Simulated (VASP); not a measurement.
# SiCN in VASP: further runs

The runs below take SiCN through single point, with PBE+D3(BJ).

All numbers are computed with VASP 6.6.1; they aren't measurements. Logs are shortened: lines on timing, memory, paths and dates and some standing lists are left out, and cuts for length are marked.

### Step 1. The cell of the first run

The cell holds a slab with vacuum, 3 atoms: a = 3.091 Å, b = 3.091 Å, c = 17.000 Å, α = 90.00°, β = 90.00°, γ = 120.00°.

### Step 2. Single point, PBE+D3(BJ), collinear spin, ferromagnetic start

The input, INCAR:

```
PREC = Accurate
ENCUT = 520
EDIFF = 1E-6
ISMEAR = 0
SIGMA = 0.05
LREAL = False
LASPH = True
NELM = 200
ALGO = Normal
ISIF = 2
LWAVE = False
LCHARG = False
ISPIN = 2
MAGMOM = 0 0 3
LORBIT = 11
LDIPOL = True
IDIPOL = 3
DIPOL = 0.5 0.5 0.292
GGA = PE
IVDW = 12
NBANDS = 18
GGA_COMPAT = False
NELMDL = -8
```

The input, KPOINTS:

```
regular mesh
0
Gamma
  9 9 1
```

The input, POSCAR:

```
SiCN
1.0
    3.0912139046      0.0000000000      0.0000000000
   -1.5456069523      2.6770697699      0.0000000000
    0.0000000000      0.0000000000     17.0000000000
C Si N
1 1 1
Direct
    0.3333333333      0.6666666667      0.2352941176
    0.6666666667      0.3333333333      0.2352941176
    1.0000000000      0.0000000000      0.4041176471
```

Potentials or basis: VASP PAW PBE potentials, release 64 (C, Si, N).

On the command line:

```
$ cat potpaw_PBE.64/C/POTCAR potpaw_PBE.64/Si/POTCAR potpaw_PBE.64/N/POTCAR > POTCAR
$ mpirun -np 1 vasp_std > vasp.out
```

OUTCAR:

```text
PREC = Accurate
   ENCUT = 520
   EDIFF = 1E-6
   ISMEAR = 0
   LREAL = False
   LASPH = True
   NELM = 200
   ISIF = 2
   ISPIN = 2
   LORBIT = 11
   GGA = PE
   IVDW = 12
   NELMDL = -8
 IVDW          = 12

 ion  position               nearest neighbor table
   1  0.333  0.667  0.235-   2 1.78   2 1.78   2 1.78
   2  0.667  0.333  0.235-   1 1.78   1 1.78   1 1.78
   3  0.000  0.000  0.404-

  LATTYP: Found a hexagonal cell.
 ALAT       =     3.0912139046
 C/A-ratio  =     5.4994576644

  Lattice vectors:

 A1 = (   3.0912139046,   0.0000000000,   0.0000000000)
 A2 = (  -1.5456069523,   2.6770697699,   0.0000000000)
 A3 = (   0.0000000000,   0.0000000000,  17.0000000000)

Analysis of symmetry for initial positions (statically):
=====================================================================
 Subroutine PRICEL returns:
 Original cell was already a primitive cell.

 Routine SETGRP: Setting up the symmetry group for a
 hexagonal supercell.

 Subroutine GETGRP returns: Found  6 space group operations
 (whereof  6 operations were pure point group operations)
 out of a pool of 24 trial point group operations.

The static configuration has the point symmetry C_3v.

Analysis of symmetry for dynamics (positions and initial velocities):
=====================================================================
 Subroutine PRICEL returns:
 Original cell was already a primitive cell.

 Routine SETGRP: Setting up the symmetry group for a
 hexagonal supercell.

 Subroutine GETGRP returns: Found  6 space group operations
 (whereof  6 operations were pure point group operations)
 out of a pool of 24 trial point group operations.

The dynamic configuration has the point symmetry C_3v.

Analysis of structural, dynamic, and magnetic symmetry:
=====================================================================
 Subroutine PRICEL returns:
 Original cell was already a primitive cell.

 Routine SETGRP: Setting up the symmetry group for a
 hexagonal supercell.

 Subroutine GETGRP returns: Found  6 space group operations
 (whereof  6 operations were pure point group operations)
 out of a pool of 24 trial point group operations.

The overall configuration has the point symmetry C_3v.

 Subroutine INISYM returns: Found  6 space group operations
 (whereof  6 operations are pure point group operations),
 and found     1 'primitive' translations

----------------------------------------------------------------------------------------

                                     Primitive cell

  volume of cell :     140.6817

  direct lattice vectors                    reciprocal lattice vectors
     3.091213905  0.000000000  0.000000000     0.323497510  0.186771374  0.000000000
    -1.545606952  2.677069770  0.000000000     0.000000000  0.373542749  0.000000000
     0.000000000  0.000000000 17.000000000     0.000000000  0.000000000  0.058823529

  length of vectors
     3.091213905  3.091213905 17.000000000     0.373542749  0.373542749  0.058823529

  position of ions in fractional coordinates (direct lattice)
     0.333333333  0.666666667  0.235294118
     0.666666667  0.333333333  0.235294118
     0.000000000  0.000000000  0.404117647

  ion indices of the primitive-cell ions
   primitive index   ion index
                 1           1
                 2           2
                 3           3

----------------------------------------------------------------------------------------

 KPOINTS: regular mesh

Automatic generation of k-mesh.
 Grid dimensions read from file:
 generate k-points for:    9    9    1

 Generating k-lattice:

  Cartesian coordinates                     Fractional coordinates (reciprocal lattice)
     0.035944168  0.020752375  0.000000000     0.111111111  0.000000000  0.000000000
     0.000000000  0.041504750  0.000000000     0.000000000  0.111111111  0.000000000
     0.000000000  0.000000000  0.058823529     0.000000000  0.000000000  1.000000000

  Length of vectors
     0.041504750  0.041504750  0.058823529

  Shift w.r.t. Gamma in fractional coordinates (k-lattice)
     0.000000000  0.000000000  0.000000000

 Subroutine IBZKPT returns following result:
 ===========================================

 Found     12 irreducible k-points:

 Following reciprocal coordinates:
            Coordinates               Weight
  0.000000  0.000000  0.000000      1.000000
  0.111111  0.000000  0.000000      6.000000
  0.222222  0.000000  0.000000      6.000000
  0.333333  0.000000  0.000000      6.000000
  0.444444  0.000000  0.000000      6.000000
  0.111111  0.111111  0.000000      6.000000
  0.222222  0.111111  0.000000     12.000000
  0.333333  0.111111  0.000000     12.000000
  0.444444  0.111111  0.000000      6.000000
  0.222222  0.222222  0.000000      6.000000
  0.333333  0.222222  0.000000     12.000000
  0.333333  0.333333  0.000000      2.000000
   k-points           NKPTS =     12   k-points in BZ     NKDIM =     12   number of bands    NBANDS=     18
   number of dos      NEDOS =    301   number of ions     NIONS =      3
   total plane-waves  NPLWV =  72576
   dimension x,y,z NGX =    24 NGY =   24 NGZ =  126
   dimension x,y,z NGXF=    48 NGYF=   48 NGZF=  252
   ions per type =               1   1   1
   NGX,Y,Z   is equivalent  to a cutoff of  12.91, 12.91, 12.32 a.u.
   NGXF,Y,Z  is equivalent  to a cutoff of  25.81, 25.81, 24.64 a.u.
 SYSTEM =  unknown system
   PREC   = accura    normal or accurate (medium, high low for compatibility)
   ISTART =      0    job   : 0-new  1-cont  2-samecut
   ICHARG =      2    charge: 1-file 2-atom 10-const
   ISPIN  =      2    spin polarized calculation?
   LNONCOLLINEAR =      F non collinear calculations
   LSORBIT =      F    spin-orbit coupling
   LASPH  =      T    aspherical Exc in radial PAW
   ENCUT  =  520.0 eV  38.22 Ry    6.18 a.u.   5.75  5.75 31.61*2*pi/ulx,y,z
   NELM   =    200;   NELMIN=  2; NELMDL= -8     # of ELM steps
   EDIFF  = 0.1E-05   stopping-criterion for ELM
   LREAL  =      F    real-space projection
   EDIFFG = 0.1E-04   stopping-criterion for IOM
   NSW    =      0    number of steps for IOM
   IBRION =     -1    ionic relax: 0-MD 1-quasi-New 2-CG
   NFREE  =      0    steps in history (QN), initial steepest desc. (CG)
   ISIF   =      2    stress and relaxation
   ISYM   =      2    0-nonsym 1-usesym 2-fastsym
   POTIM  = 0.5000    time-step for ionic-motion
   TEBEG  =    0.0;   TEEND  =   0.0 temperature during run
   PSTRESS=    0.0 pullay stress
   NELECT =      13.0000    total number of electrons
   NUPDOWN=      -1.0000    fix difference up-down
   EMIN   =  10.00;   EMAX   =-10.00  energy-range for DOS
   EFERMI =   0.00;   METHOD = LEGACY
   ISMEAR =     0;   SIGMA  =   0.05  broadening in eV -4-tet -1-fermi 0-gaus
   EFERMI_NEDOS =   21; number of points for ismear=-14 and -15
   IALGO  =     38    algorithm
   IMIX   =      4    mixing-type and parameters
     AMIX     =   0.40;   BMIX     =  1.00
     AMIX_MAG =   1.60;   BMIX_MAG =  1.00
  volume/ion in A,a.u.               =      46.89       316.46
  Fermi-wavevector in a.u.,A,eV,Ry     =   0.740133  1.398649  7.453239  0.547798
  Thomas-Fermi vector in A             =   1.834463
   LORBIT       =     11    0 simple, 1 ext, 2 COOP (PROOUT), +10 PAW based schemes
   GGA     = PE    functional components
   LHFCALC =     F    Hartree Fock is set to
   AEXX    =    0.0000 exact exchange contribution
   IVDW    =    12    specifies the selected vdW correction
   LEPSILON=     F    determine dielectric tensor
   LRPA    =     F    only Hartree local field effects (RPA)
 spin polarized calculation
 Gauss-broadening in eV      SIGMA  =   0.05
  energy-cutoff  :      520.00
  volume of cell :      140.68
 maximum number of plane-waves:      3804
 NGX is ok and might be reduce to    24
   NGX = 11   NGY = 11   NGZ = 63

 dipolmoment           0.000000      0.000000     -0.005529 electrons x Angstroem

 number of electron      12.9999999 magnetization       2.9999998

 dipolmoment           0.000000      0.000000      0.056334 electrons x Angstroem

 Free energy of the ion-electron system (eV)
  ---------------------------------------------------
  ext. energy  EPLUGINS =         0.00000000
  ---------------------------------------------------
  free energy    TOTEN  =       -17.15061233 eV

  energy without entropy =      -17.15061233  energy(sigma->0) =      -17.15061233

 E-fermi :  -2.8352     XC(G=0):  -3.5422

 val. band max:       -3.0626341691   @ k =   0.3333   0.3333   0.0000
 cond. band min:      -2.3507395958   @ k =   0.4444   0.0000   0.0000
 fundamental gap:      0.7118945733
 Fermi energy:        -2.8351515014

 spin component 1

 k-point     1 :       0.0000    0.0000    0.0000
  band No.  band energies     occupation
      1     -17.2904      1.00000
      2     -16.6772      1.00000
      3      -7.1218      1.00000
      4      -5.1188      1.00000
      5      -4.4199      1.00000
      6      -4.4199      1.00000
[... 228 lines left out ...]
      4      -8.7446      1.00000
      5      -5.6058      1.00000
      6      -5.6044      1.00000
[... 10 lines left out ...]
     17       8.9655      0.00000
     18       9.3472      0.00000
 Fermi energy:        -2.8351515014

 spin component 2

 k-point     1 :       0.0000    0.0000    0.0000
  band No.  band energies     occupation
      1     -16.7387      1.00000
      2     -12.9399      1.00000
      3      -6.7112      1.00000
      4      -4.3649      1.00000
      5      -4.3649      1.00000
      6      -1.8102      0.00000
[... 229 lines left out ...]
      5      -3.0850      1.00000
      6      -1.9603      0.00000
[... 10 lines left out ...]
     17       9.7885      0.00000
     18       9.8326      0.00000

------------------------ aborting loop because EDIFF is reached ----------------------------------------

 vacuum level on the upper side and lower side of the slab       (xc-potential included)         0.611        -0.598

 Edisp (eV)   -0.37226

 E8    (eV) :    -0.1364

  FORCE on cell =-STRESS in cart. coord.  units (eV):
  Direction    XX          YY          ZZ          XY          YZ          ZX
  --------------------------------------------------------------------------------------
  -------------------------------------------------------------------------------------
  Total       0.45277     0.45277    -0.38193     0.00000     0.00000    -0.00000
  in kB       5.15641     5.15641    -4.34969     0.00000     0.00000    -0.00000
  external pressure =        1.99 kB  Pullay stress =        0.00 kB

 VOLUME and BASIS-vectors are now :
 -----------------------------------------------------------------------------
  energy-cutoff  :      520.00
  volume of cell :      140.68
      direct lattice vectors                 reciprocal lattice vectors
     3.091213905  0.000000000  0.000000000     0.323497510  0.186771374  0.000000000
    -1.545606952  2.677069770  0.000000000     0.000000000  0.373542749  0.000000000
     0.000000000  0.000000000 17.000000000     0.000000000  0.000000000  0.058823529

 POSITION                                       TOTAL-FORCE (eV/Angst)
 -----------------------------------------------------------------------------------
     -0.00000      1.78471      4.00000        -0.000000      0.000000     -0.185826
      1.54561      0.89236      4.00000        -0.000000      0.000000      0.310165
      0.00000      0.00000      6.87000         0.000000     -0.000000     -0.124338
 -----------------------------------------------------------------------------------
    total drift:                               -0.000000      0.000000     -0.000153

  FREE ENERGIE OF THE ION-ELECTRON SYSTEM (eV)
  ---------------------------------------------------
  free  energy   TOTEN  =       -17.5228763268 eV

  energy  without entropy=      -17.5228763268  energy(sigma->0) =      -17.52287633

 vacuum level on the upper side and lower side of the slab         3.246         1.974

 total charge

# of ion       s       p       d       tot
------------------------------------------
    1        0.851   1.688   0.000   2.539
    2        0.738   0.977   0.000   1.715
    3        1.362   1.929   0.000   3.290
--------------------------------------------------
tot          2.951   4.594   0.000   7.545

 magnetization (x)

# of ion       s       p       d       tot
------------------------------------------
    1        0.004   0.048   0.000   0.052
    2       -0.001  -0.001   0.000  -0.002
    3        0.044   1.872   0.000   1.916
--------------------------------------------------
tot          0.047   1.918   0.000   1.966
```

It took 2.2 min on 1 thread of Intel Xeon (Emerald Rapids), shared host; peak memory 0.33 GiB.

Results:

- Free energy: -17.5229 eV
- Largest force: 0.310 eV/Å
- Band gap on the k mesh: 0.71 eV (least direct gap 1.10 eV)
- Net moment: 3.00 μB per cell
- Site moments: C +0.05; Si -0.00; N +1.92 μB
- Valence electrons inside the program's atomic spheres: C 2.54; Si 1.72; N 3.29
- Dispersion energy per atom: -0.124 eV

Forces on the atoms (eV/Å):
```
C    0.000  0.000 -0.186
Si   0.000  0.000  0.310
N    0.000  0.000 -0.124
```

Levels at points of the mesh, in eV from the valence-band top:
Spin up:
```
           k point  band 6  band 7  band 8  band 9  band 10  band 11
(0.00, 0.00, 0.00)   -1.36   -0.94   -0.94    3.68     5.30     5.78
```
Spin down:
```csv
k point,band 2,band 3,band 4,band 5,band 6,band 7,band 8,band 9
"(0.00, 0.00, 0.00)",-9.88,-3.65,-1.30,-1.30,1.25,3.59,3.59,3.93
```

### Step 3. Single point, PBE+D3(BJ), collinear spin, ferromagnetic start

The input, INCAR:

```
SYSTEM = SiCN
PREC = Accurate
ENCUT = 520
EDIFF = 1E-6
ISMEAR = 0
SIGMA = 0.05
LREAL = .False.
LASPH = .True.
NELM = 200
ALGO = Normal
ISIF = 2
LWAVE = .False.
LCHARG = .True.
ISPIN = 2
MAGMOM = 0 0 3
LORBIT = 11
LDIPOL = .True.
IDIPOL = 3
DIPOL = 0.5 0.5 0.274
GGA = PE
IVDW = 12
LELF = .True.
LVHAR = .True.
LVACPOTAV = .True.
NBANDS = 18
GGA_COMPAT = .False.
NELMDL = -8
```

The input, KPOINTS:

```
Automatic mesh
0
Gamma
  9 9 1
  0 0 0
```

Edit POSCAR of step 2 so:

```diff
@@ -10,2 +10,2 @@
     0.6666666667      0.3333333333      0.2352941176
-    1.0000000000      0.0000000000      0.4041176471
+    0.3333333333      0.6666666667      0.3511764706
```

Potentials or basis: VASP PAW PBE potentials, release 64 (C, Si, N).

On the command line:

```
$ cat potpaw_PBE.64/C/POTCAR potpaw_PBE.64/Si/POTCAR potpaw_PBE.64/N/POTCAR > POTCAR
$ mpirun -np 1 vasp_std > vasp.out
```

It took 2.7 min on 1 thread of Intel Xeon 8481C, shared host; peak memory 0.33 GiB.

The run converged. Its results:

| Property | Result |
| --- | --- |
| Free energy | -17.9776 eV |
| Largest force | 2.756 eV/Å |
| Net moment | 1.17 μB per cell |
| Site moments | C -0.00; Si -0.04; N +0.92 μB |
| Valence electrons inside the program's atomic spheres | C 2.52; Si 1.70; N 3.30 |
| Dispersion energy per atom | -0.129 eV |

Forces on the atoms (eV/Å):
```
C    0.000  0.000  0.663
Si   0.000  0.000  2.093
N    0.000  0.000 -2.756
```

Levels at points of the mesh, in eV from the Fermi level:
Spin up:
| k point | band 3 | band 4 | band 5 | band 6 | band 7 | band 8 | band 9 | band 10 | band 11 | band 12 |
| --- | --- | --- | --- | --- | --- | --- | --- | --- | --- | --- |
| (0.00, 0.00, 0.00) | -5.74 | -3.91 | -3.91 | -0.53 | -0.53 | -0.30 | 2.10 | 3.08 | 4.42 | 5.40 |
Spin down:
```tsv
k point	band 3	band 4	band 5	band 6	band 7	band 8	band 9	band 10
(0.00, 0.00, 0.00)	-5.47	-3.81	-3.81	0.28	1.80	1.80	2.18	3.10
```

The gap in the log of VASP goes by the Fermi energy; the results here count the filled bands.